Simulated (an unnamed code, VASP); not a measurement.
## Ga2Se3 (alpha-Ga2Se3 ferroelectric layer bilayer, AB): VASP beside the unnamed code

One calculation is typed for both programs; each brings its own data sets. How far apart do they land? Of the first pair: The structure shown is the start of the unnamed-code relaxation below; VASP solves that cell, so the two are compared at the walk's first step.

Calculated with the unnamed code; plane waves, with VASP 6.6.1 beside it; PBE with D3(BJ).

## 1. Set-up

The cell holds 10 atoms: 6 Se and 4 Ga. Its edges and angles: a = 3.840 Å, b = 3.840 Å, c = 63.440 Å, α = 90.0°, β = 90.0°, γ = 120.0°. Vacuum lies along c.

## 2. The unnamed code: relaxation, PBE with D3(BJ)

The unnamed code runs on its default PAW (the set named soft_2) files.

The two programs are compared at the cell with which this relaxation starts, whose forces are those of its first step.

The input, input.yaml:

```yaml
crystal:
  lattice:
    - [3.84, 0.0, 0.0]
    - [-1.92, 3.3255375505, 0.0]
    - [0.0, 0.0, 63.4402968873]
  atoms:
    - { symbol: Se, position: [0.0, 0.0, 0.3720033032] }
    - { symbol: Ga, position: [0.3333333333, 0.6666666667, 0.3915416108] }
    - { symbol: Se, position: [0.3333333333, 0.6666666667, 0.4296877122] }
    - { symbol: Ga, position: [0.6666666667, 0.3333333333, 0.4558640149] }
    - { symbol: Se, position: [0.0, 0.0, 0.4755675796] }
    - { symbol: Se, position: [0.6666666667, 0.3333333333, 0.5244324204] }
    - { symbol: Ga, position: [0.0, 0.0, 0.543970728] }
    - { symbol: Se, position: [0.0, 0.0, 0.5821168294] }
    - { symbol: Ga, position: [0.3333333333, 0.6666666667, 0.608293132] }
    - { symbol: Se, position: [0.6666666667, 0.3333333333, 0.6279966968] }
  periodic: [true, true, false]
kpoints:
  mp_grid: { grid: [12, 12, 1] }
hamiltonian:
  xc: pbe
  dispersion: d3bj
scf:
  occupations: { method: fermi_dirac, width: 0.05 }
  convergence: { dr2_threshold: 1.0e-09 }
relax:
  f_tol: 0.004
  max_steps: 90
  cell: {}
output:
  write_potential: true
  write_density: true
  volumetric_format: npy
```

Launch:

```sh
dft run input.yaml --threads 4 --pin off --max-ram 8192MiB --backend cpu --events-out ev --progress --plain --runs-dir out
```

Numbers of over 12 decimals in the logs are rounded to 6 here.

The program printed:

```text
Warning: relax.cell: scf.convergence.dr2_threshold = 1e-9 eV is looser than the 1.4523206452e-10 eV advised for a relaxation that steers and ends on the stress (1e-10 eV for each atom of the cell: 10, times the square of relax.cell.stress_2d_tol = 0.05 N/m over 26.2 Å (the atoms' height at the walk's start and 5 Å past either face), 1.905e-2 GPa, over a crystal's default 0.05). What an SCF threshold leaves in a stress goes as its square root, and in the free energy as the threshold itself, and one threshold admits the most on a small cell: [figures from the program's tests cut] Set scf.convergence.dr2_threshold to 1.4523206452e-10 eV or tighter. [rest of the remark cut]
Engine: dft, x86_64-unknown-linux-gnu
Pseudopotentials: kind: paw
Pseudopotential: Se, paw, valence charge 16, recommended cutoff 420 eV (normal), Se.paw
Pseudopotential: Ga, paw, valence charge 13, recommended cutoff 420 eV (normal), Ga.paw
Functional definition: PBE
  parameter kappa = 0.804
  parameter beta = 0.066725
  exchange = pbe_x(kappa = kappa, mu = beta*pi^2/3)
  correlation = pbe_c(beta = beta)
Crystal: 10 atoms, lattice volume = 810.137 Å³
Basis set: ecut = 420 eV, 15765 PW (Γ), exchange–correlation on 54×54×864 points (8 copies of the dense FFT grid, shifted against one another)
Bands: 89, of which v1, the nominal top of the filled ones, is band 74 counted from 1 (73 counted from 0)
Symmetry: 6 space group operations
Space group: P3m1 (ITA 156), of the structure as read, at distance tolerance 9.3e-5 Å
k-points: 19 of 144 (time reversal used)
Non-local potential: Se, projectors of the file, l = 0: 2, l = 1: 2, l = 2: 3, l = 3: 1
Non-local potential: Ga, projectors of the file, l = 0: 2, l = 1: 2, l = 2: 3, l = 3: 1
PAW form: soft (Blöchl's): semilocal exchange-correlation on the pseudo side does not see the compensation charge
PAW one-centre angular grid: Se, 590 points (default); XC on 64 Gauss nodes
PAW one-centre angular grid: Ga, 590 points (default); XC on 64 Gauss nodes
Initial density: superposition of atomic densities (neutral atoms: chi_scale 0, normalization atom), corrected by the library's trained network
Initial wavefunctions: pseudopotential atomic-orbital guess
Functional: x = pbe(κ = 0.804, μ = 0.219515), c = pbe(β = 0.066725)
SCF iter   1: F=—  HF=-47954.276633 eV  |F-HF|=—  |Δ(HF+E_count)|=         —  Δρ=1.40e-3  dr2=6.00e-1  ethr=1.77e-3  ⟨swp⟩=9.3  Hψ=7451  notcnv=0  defer=73
preconditioner: auto → Resta (q_TF=auto, 2.055 Å⁻¹)  ε∞=1.8  [insulator: Δε(μ)=0.741 eV  Ē_g=13.983 eV  σ=0.050 eV  W_gap=1.00  n_scr=142 (ndim 8)  ℏωp=12.2 eV  f_vac=0.692  D(μ)=0.00/eV (n_scr^D=0)  ε∞_Penn≈1.8  vacuum switching on, ρ_ref=1.4e-2 e/Å³]
SCF iter   2: F=—  HF=-47956.639737 eV  |F-HF|=—  |Δ(HF+E_count)|=    2.36e0  Δρ=2.27e-2  dr2=5.30e2  ethr=4.05e-4  ⟨swp⟩=4.2  Hψ=3001  notcnv=0  defer=142  recentre
preconditioner: auto → LDOS  [metal: Δε(μ)=0.054 eV  Ē_g=13.536 eV  σ=0.050 eV  W_gap=0.25  n_scr=142 (ndim 8)  ℏωp=12.2 eV  f_vac=0.692  D(μ)=5.45/eV (n_scr^D=22)  β→1.0]
SCF iter   3: F=—  HF=-47954.256141 eV  |F-HF|=—  |Δ(HF+E_count)|=    2.38e0  Δρ=9.90e-4  dr2=4.64e-1  ethr=4.05e-4  ⟨swp⟩=3.9  Hψ=2574  notcnv=0  defer=124
SCF iter   4: F=—  HF=-47954.243727 eV  |F-HF|=—  |Δ(HF+E_count)|=   1.24e-2  Δρ=7.21e-4  dr2=3.12e-1  ethr=3.13e-4  ⟨swp⟩=1.8  Hψ=2089  notcnv=0  defer=118
SCF iter   5: F=—  HF=-47954.236474 eV  |F-HF|=—  |Δ(HF+E_count)|=   7.25e-3  Δρ=5.87e-4  dr2=2.42e-1  ethr=2.11e-4  ⟨swp⟩=2.1  Hψ=1995  notcnv=0  defer=118
SCF iter   6: F=—  HF=-47954.231915 eV  |F-HF|=—  |Δ(HF+E_count)|=   4.56e-3  Δρ=4.77e-4  dr2=1.94e-1  ethr=1.63e-4  ⟨swp⟩=1.5  Hψ=1591  notcnv=0  defer=118
SCF iter   7: F=—  HF=-47954.228621 eV  |F-HF|=—  |Δ(HF+E_count)|=   3.29e-3  Δρ=4.03e-4  dr2=1.58e-1  ethr=1.31e-4  ⟨swp⟩=1.1  Hψ=1723  notcnv=0  defer=127
SCF iter   8: F=—  HF=-47954.225279 eV  |F-HF|=—  |Δ(HF+E_count)|=   3.34e-3  Δρ=3.67e-4  dr2=1.32e-1  ethr=1.06e-4  ⟨swp⟩=1.1  Hψ=1676  notcnv=0  defer=136
SCF iter   9: F=—  HF=-47954.222756 eV  |F-HF|=—  |Δ(HF+E_count)|=   2.52e-3  Δρ=3.32e-4  dr2=1.13e-1  ethr=8.93e-5  ⟨swp⟩=1.1  Hψ=1678  notcnv=0  defer=144
SCF iter  10: F=—  HF=-47954.220453 eV  |F-HF|=—  |Δ(HF+E_count)|=   2.30e-3  Δρ=3.16e-4  dr2=8.81e-2  ethr=7.61e-5  ⟨swp⟩=1.1  Hψ=1560  notcnv=0  defer=144
[...]
WARN: The output density's exchange-correlation potential varies sharply where the density is thin. Do not read a vacuum level from v_tot or v_xc, or from such a field of the output density. On a cell that repeats whose density bears no net charge and no dipole along the vacuum's axis use v_es (v_loc + v_h of the components); under efield.dipole_correction with no amplitude use v_es + v_field, which holds any externa [...]
SCF converged after 6 iterations
Free energy (F): -47954.431625 eV
Harris-Foulkes:  -47954.431625 eV  (|F-HF|=1.14e-9)
Internal energy: -47954.427714 eV  (E = F + TS)
E sigma→0 (E₀):  -47954.429669 eV
Entropy (-TS):   -0.003911 eV (-0.391 meV/atom)
Fermi energy:    -4.864449 eV
--- Per-component energies (eV) ---
  E_band       = -4489.116990
  E_kinetic    = 1173.247634
  E_local      = -1571709.470817  (includes V_loc(G=0)·N_el)
  E_nonlocal   = -1868.184420
  E_hartree    = 784540.140393
  E_xc         = -899.152900
  E_vxc        = -818.058580  (∫ρ·V_xc dr)
  E_paw        = -19432.230463  (= ΣΔE_a)
  E_vpaw       = -346.910913  (= ΣTr[D̂ρ^β])
  E_aug_tail   = -0.004039  (compensation charges beyond the density's cutoff)
  E_ewald      = 760244.100506
  E_disp       = -2.873607  (pairwise vdW)
  E_smearing   = -0.003911  (= −TS)
  E_closure    = -0.000000  (closes the sum)
  Σ components = -47954.431625   (vs F -47954.431625, Δ=0.00e0)
--- Forces (eV/Å), atoms counted from 1 ---
  atom   1  Se    -0.00000000    -0.00000000     0.00019824
  atom   2  Ga     0.00000000     0.00000000    -0.00024935
  atom   3  Se    -0.00000000    -0.00000000     0.00035671
  atom   4  Ga     0.00000000     0.00000000    -0.00030414
  atom   5  Se     0.00000000     0.00000000     0.00007124
  atom   6  Se     0.00000000    -0.00000000    -0.00025273
  atom   7  Ga     0.00000000     0.00000000     0.00002503
  atom   8  Se     0.00000000    -0.00000000     0.00019506
  atom   9  Ga     0.00000000     0.00000000     0.00000928
  atom  10  Se     0.00000000     0.00000000    -0.00004896
  max |Σ_I F_I| component: 3.84e-7 eV/Å
--- 2D stress c σ (N/m, compression-positive) ---
        0.005770      -0.000000       0.000000
       -0.000000       0.005770       0.000000
        0.000000       0.000000       0.000000
  P = ½ c Tr σ = 0.0058 N/m
--- Band table (eV; the first three rows and the last of 19) ---
  k-point 0: bands = [... 70 lower, -5.3290, -5.3290, -5.1947, -5.1947, -4.8243, -4.0642, -3.3705, -2.9340, ... 11 higher]
  k-point 1: bands = [... 70 lower, -5.9453, -5.6358, -5.4104, -5.0358, -4.3699, -3.5798, -3.1023, -2.5225, ... 11 higher]
  k-point 2: bands = [... 70 lower, -6.0692, -5.9081, -5.9048, -4.9902, -3.8803, -3.1591, -2.9373, -2.2522, ... 11 higher]
  k-point 18: bands = [... 70 lower, -7.4638, -7.0693, -6.4585, -5.5389, -3.9038, -3.4176, -3.0140, -2.4317, ... 11 higher]
  the weakly bound empty levels are not read free of the cell's end (no_gap_told)
--- Relaxed structure (6 steps of the walk, 6 accepted, 1 SCFs on fresh bases) ---
  F+E_penalty+E_count = -47954.43162504 eV   max|allowed force component| = 3.567e-4 eV/Å   (the final SCF, on the basis selected at the relaxed cell)
  cell:  # Å, volume = 789.5239 Å³
    - [3.790834, 0, 0]
    - [-1.895417, 3.282958, 0]
    - [0, 0, 63.4402968873]
  atoms:
    - { symbol: Se, position: [0, 0, 0.375891] }
    - { symbol: Ga, position: [0.333333, 0.666667, 0.394060] }
    - { symbol: Se, position: [0.333333, 0.666667, 0.431006] }
    - { symbol: Ga, position: [0.666667, 0.333333, 0.455985] }
    - { symbol: Se, position: [0, 0, 0.475762] }
    - { symbol: Se, position: [0.666667, 0.333333, 0.525133] }
    - { symbol: Ga, position: [0, 0, 0.543215] }
    - { symbol: Se, position: [0, 0, 0.580172] }
    - { symbol: Ga, position: [0.333333, 0.666667, 0.605220] }
    - { symbol: Se, position: [0.666667, 0.333333, 0.625030] }
```

The job ended after 9 min (4 threads of Intel Xeon at 2.50GHz (Skylake/Cascade Lake), shared host; peak memory 2.3 GiB).

In the SCF lines HF is the Harris–Foulkes energy and dr2 the Hartree energy of the density residual, in eV; the loop may stop once dr2 is under the threshold and the program's other checks hold. Hψ counts applications of the Hamiltonian.

## 3. VASP: single point, PBE with D3(BJ), start cell, pair 1

The same cell, functional, mesh and smearing now go to VASP, with its own data sets.

Lines of VASP's logs that name or quote its potential files are left out.

The input, INCAR:

```
SYSTEM = Ga2Se3
PREC = Accurate
ENCUT = 400
EDIFF = 1E-06
NELM = 120
ISMEAR = -1
SIGMA = 0.05
LREAL = .FALSE.
ALGO = Normal
GGA = PE
IVDW = 12
NBANDS = 54
LORBIT = 11
LWAVE = .FALSE.
LCHARG = .FALSE.
ISIF = 2
LDIPOL = .TRUE.
IDIPOL = 3
DIPOL = 0.5 0.5 0.501
LVHAR = .TRUE.
LASPH = .TRUE.
GGA_COMPAT = .FALSE.
EFERMI = MIDGAP
NELMDL = -8
KPAR = 2
```

The input, POSCAR:

```
Ga2Se3
1.0
    3.8400000000      0.0000000000      0.0000000000
   -1.9200000000      3.3255380000      0.0000000000
    0.0000000000      0.0000000000     63.4402970000
Se Ga
6 4
Direct
    0.0000000000      0.0000000000      0.3720033026
    0.3333332832      0.6666665664      0.4296877110
    0.0000000000      0.0000000000      0.4755675718
    0.6666667168      0.3333334336      0.5244324124
    0.0000000000      0.0000000000      0.5821168208
    0.6666667168      0.3333334336      0.6279966974
    0.3333332832      0.6666665664      0.3915416096
    0.6666667168      0.3333334336      0.4558640071
    0.0000000000      0.0000000000      0.5439707194
    0.3333332832      0.6666665664      0.6082931327
```

The input, KPOINTS:

```
Automatic mesh
0
Gamma
12 12 1
0 0 0
```

Potentials, in the order of the species: Se and Ga_d (PBE family, release 64).

Launch:

```sh
mpirun -np 2 vasp_std
```

The program printed:

```text
[banner, memory and clock lines left out]
running    2 mpi-ranks, on    1 nodes
 distrk:  each k-point on    1 cores,    2 groups
 distr:  one band on    1 cores,    1 groups

 POSCAR found type information on POSCAR SeGa
 POSCAR found :  2 types and      10 ions
 LDA part: xc-table for (Slater+PW92), standard interpolation
|                                                                             |
|           W    W    AA    RRRRR   N    N  II  N    N   GGGG   !!!           |
|           W    W   A  A   R    R  NN   N  II  NN   N  G    G  !!!           |
|           W    W  A    A  R    R  N N  N  II  N N  N  G       !!!           |
|           W WW W  AAAAAA  RRRRR   N  N N  II  N  N N  G  GGG   !            |
|           WW  WW  A    A  R   R   N   NN  II  N   NN  G    G                |
|           W    W  A    A  R    R  N    N  II  N    N   GGGG   !!!           |
|                                                                             |
|     One of the lattice vectors is very long (>50 A), but AMIN is rather     |
|     large. This can spoil convergence since charge sloshing might occur     |
|     along the long lattice vector. If problems with convergence are         |
|     observed, try to decrease AMIN to a smaller value (e.g. 0.01).          |
|     Note: This warning only applies if the self-consistency cycle is        |
|     used.                                                                   |
|                                                                             |

 POSCAR, INCAR and KPOINTS ok, starting setup
 FFT: planning ... GRIDC
 FFT: planning ... GRID_SOFT
 FFT: planning ... GRID
 WAVECAR not read
 entering main loop
       N       E                     dE             d eps       ncg     rms          rms(c)
DAV:   1     0.622431222266E+03    0.62243E+03   -0.32237E+04  2556   0.117E+03
DAV:   2     0.517500318552E+02   -0.57068E+03   -0.55803E+03  2766   0.285E+02
DAV:   3    -0.333922188832E+02   -0.85142E+02   -0.83694E+02  2618   0.112E+02
DAV:   4    -0.384886676113E+02   -0.50964E+01   -0.50718E+01  2788   0.315E+01
DAV:   5    -0.385776968841E+02   -0.89029E-01   -0.88912E-01  2760   0.421E+00
DAV:   6    -0.385805504134E+02   -0.28535E-02   -0.28529E-02  3112   0.700E-01
DAV:   7    -0.385806079976E+02   -0.57584E-04   -0.57578E-04  2776   0.908E-02
DAV:   8    -0.385806091246E+02   -0.11270E-05   -0.11272E-05  2680   0.127E-02    0.779E+00
DAV:   9    -0.375726830188E+02    0.10079E+01   -0.18863E+00  3024   0.267E+01    0.504E+00
DAV:  10    -0.375891859677E+02   -0.16503E-01   -0.22439E+00  2472   0.843E+00    0.142E+00
DAV:  11    -0.375475512928E+02    0.41635E-01   -0.45310E-01  2616   0.801E+00    0.777E-01
DAV:  12    -0.375479143621E+02   -0.36307E-03   -0.18305E-01  2638   0.325E+00    0.272E-01
DAV:  13    -0.375405622845E+02    0.73521E-02   -0.72403E-02  2600   0.226E+00    0.169E-01
DAV:  14    -0.375414352020E+02   -0.87292E-03   -0.16845E-02  2418   0.594E-01    0.107E-01
[...]
DAV:  23    -0.375420004804E+02   -0.25047E-04   -0.13996E-06  1840   0.571E-03    0.186E-03
DAV:  24    -0.375420299980E+02   -0.29518E-04   -0.16392E-06  1612   0.311E-03    0.849E-04
DAV:  25    -0.375420410412E+02   -0.11043E-04   -0.27970E-07  1522   0.210E-03    0.389E-04
DAV:  26    -0.375420452736E+02   -0.42324E-05   -0.66850E-08  1390   0.123E-03    0.350E-04
DAV:  27    -0.375420503116E+02   -0.50379E-05   -0.73140E-08  1426   0.977E-04    0.229E-04
DAV:  28    -0.375420519549E+02   -0.16433E-05   -0.29427E-08  1370   0.725E-04    0.161E-04
DAV:  29    -0.375420530517E+02   -0.10968E-05   -0.16716E-08  1308   0.492E-04    0.715E-05
DAV:  30    -0.375420536238E+02   -0.57209E-06   -0.14152E-08  1410   0.402E-04
   1 F= -.40272489E+02 E0= -.40271046E+02  d E =-.288659E-02
```

Hardware: 2 MPI ranks of Intel Xeon Platinum 8259CL at 2.50GHz (Skylake/Cascade Lake), shared host.

From OUTCAR (step 3):

```text
ion  position               nearest neighbor table
   1  0.000  0.000  0.372-   7 2.54   7 2.54   7 2.54
   2  0.333  0.667  0.430-   7 2.42   8 2.77   8 2.77   8 2.77
   3  0.000  0.000  0.476-   8 2.55   8 2.55   8 2.55
   4  0.667  0.333  0.524-   9 2.54   9 2.54   9 2.54
   5  0.000  0.000  0.582-   9 2.42  10 2.77  10 2.77  10 2.77
   6  0.667  0.333  0.628-  10 2.55  10 2.55  10 2.55
   7  0.333  0.667  0.392-   2 2.42   1 2.54   1 2.54   1 2.54
   8  0.667  0.333  0.456-   3 2.55   3 2.55   3 2.55   2 2.77   2 2.77   2 2.77
   9  0.000  0.000  0.544-   5 2.42   4 2.54   4 2.54   4 2.54
  10  0.333  0.667  0.608-   6 2.55   6 2.55   6 2.55   5 2.77   5 2.77   5 2.77

  LATTYP: Found a hexagonal cell.
 ALAT       =     3.8400000000
 C/A-ratio  =    16.5209106771

 Subroutine GETGRP returns: Found  6 space group operations
 (whereof  6 operations were pure point group operations)

The static configuration has the point symmetry C_3v.

 Found     19 irreducible k-points:

   k-points           NKPTS =     19   k-points in BZ     NKDIM =     19   number of bands    NBANDS=     54

   dimension x,y,z NGX =    28 NGY =   28 NGZ =  420
   dimension x,y,z NGXF=    56 NGYF=   56 NGZF=  840

   ENCUT  =  400.0 eV  29.40 Ry    5.42 a.u.   6.26  6.26103.46*2*pi/ulx,y,z

   NELECT =      88.0000    total number of electrons

 k-points in reciprocal lattice and weights: Automatic mesh
   0.00000000  0.00000000  0.00000000       0.007
   0.08333333 -0.00000000  0.00000000       0.042
   0.16666667 -0.00000000  0.00000000       0.042
   0.25000000 -0.00000000  0.00000000       0.042
   0.33333333 -0.00000000  0.00000000       0.042
   0.41666667 -0.00000000  0.00000000       0.042
   0.50000000 -0.00000000  0.00000000       0.021
   0.08333333  0.08333333  0.00000000       0.042
   0.16666667  0.08333333  0.00000000       0.083
[...]
0.33333333  0.25000000  0.00000000       0.083
   0.33333333  0.33333333  0.00000000       0.014

 dipolmoment           0.000000      0.000000      0.111152 electrons x Angstroem

 average (electrostatic) potential at core
       1 -61.6579       2 -60.8338       3 -60.8569       4 -60.9717       5 -60.1411
       6 -60.1229       7 -73.8824       8 -73.3845       9 -73.1736      10 -72.6771

 E-fermi :  -2.3979

 k-point     1 :       0.0000    0.0000    0.0000
  band No.  band energies     occupation
    ...
     41      -3.0337      1.99999
     42      -3.0337      1.99999
     43      -2.6465      1.98625
     44      -2.6465      1.98625
     45      -2.3495      0.55107
     46      -1.6828      0.00000
     47      -1.0446      0.00000
     48      -0.6486      0.00000
     49       0.3605      0.00000
     50       1.1113      0.00000
    ...

 k-point     2 :       0.0833   -0.0000    0.0000
  band No.  band energies     occupation
    ...
     40      -3.5121      2.00000
     41      -3.2791      2.00000
     42      -3.2474      2.00000
     43      -2.9034      1.99992
     44      -2.5731      1.94167
     45      -1.9174      0.00013
     46      -1.2330      0.00000
     47      -0.7764      0.00000
     48      -0.2686      0.00000
     49       0.6967      0.00000
    ...

 k-point     3 :       0.1667   -0.0000    0.0000
  band No.  band energies     occupation
    ...
     40      -3.6475      2.00000
     41      -3.6356      2.00000
     42      -3.4255      2.00000
     43      -3.2614      2.00000
     44      -2.5530      1.91401
     45      -1.4703      0.00000
     46      -0.7599      0.00000
     47      -0.6606      0.00000
     48       0.0451      0.00000
     49       0.4441      0.00000
    ...

 Edisp (eV)   -2.73044

  Total      -4.12828    -4.12828    -7.65355     0.00000    -0.00000     0.00000
  in kB      -8.16435    -8.16435   -15.13615     0.00000    -0.00000     0.00000
  external pressure =      -10.49 kB  Pullay stress =        0.00 kB

  energy-cutoff  :      400.00
  volume of cell :      810.14
      direct lattice vectors                 reciprocal lattice vectors
     3.840000000  0.000000000  0.000000000     0.260416667  0.150351612  0.000000000
    -1.920000000  3.325538000  0.000000000     0.000000000  0.300703225  0.000000000
     0.000000000  0.000000000 63.440297000     0.000000000  0.000000000  0.015762852

 POSITION                                       TOTAL-FORCE (eV/Angst)
 -----------------------------------------------------------------------------------
      0.00000      0.00000     23.60000        -0.000000      0.000000      0.764323
      0.00000      2.21702     27.25952         0.000000     -0.000000     -0.174864
      0.00000      0.00000     30.17015        -0.000000      0.000000     -0.204789
      1.92000      1.10851     33.27015         0.000000      0.000000      0.788568
      0.00000      0.00000     36.92966        -0.000000      0.000000     -0.200575
      1.92000      1.10851     39.84030         0.000000     -0.000000     -0.193504
      0.00000      2.21702     24.83952        -0.000000     -0.000000     -0.079166
      1.92000      1.10851     28.92015         0.000000     -0.000000     -0.302976
      0.00000      0.00000     34.50966         0.000000      0.000000     -0.109430
      0.00000      2.21702     38.59030        -0.000000      0.000000     -0.287587
 -----------------------------------------------------------------------------------
    total drift:                                0.000000      0.000033     -0.003506

  FREE ENERGIE OF THE ION-ELECTRON SYSTEM (eV)
  ---------------------------------------------------
  free  energy   TOTEN  =       -40.2724893317 eV

  energy  without entropy=      -40.2696027397  energy(sigma->0) =      -40.27104604

 vacuum level on the upper side and lower side of the slab         3.323         1.748

 total charge
# of ion       s       p       d       tot
------------------------------------------
    1        1.473   2.311   0.024   3.808
    2        1.471   2.327   0.025   3.823
    3        1.477   2.313   0.026   3.816
    4        1.476   2.305   0.026   3.807
    5        1.471   2.327   0.025   3.822
    6        1.475   2.313   0.025   3.813
    7        0.865   0.654  10.000  11.520
    8        0.817   0.610  10.017  11.444
    9        0.866   0.655  10.000  11.520
   10        0.815   0.611  10.017  11.443
--------------------------------------------------
tot         12.205  16.425  40.185  68.816

[... 3 further parts left out ...]
```

(Continued in part 2 of 2.)

[Lines on the potential files, build, host, timing and source positions are cut from VASP's logs without a mark.]

[Logs are printed without paths, hosts, clocks, repeated set-up lines and the standing remarks that a program may print on its own settings, such as how far it seeks lower states.]

[Hosts, paths, dates, database ids (printed as entryN), source tags and the programs' standing remarks are cut or masked in the printed files.]

[VASP runs that did not converge can be left out without a line of their own.]
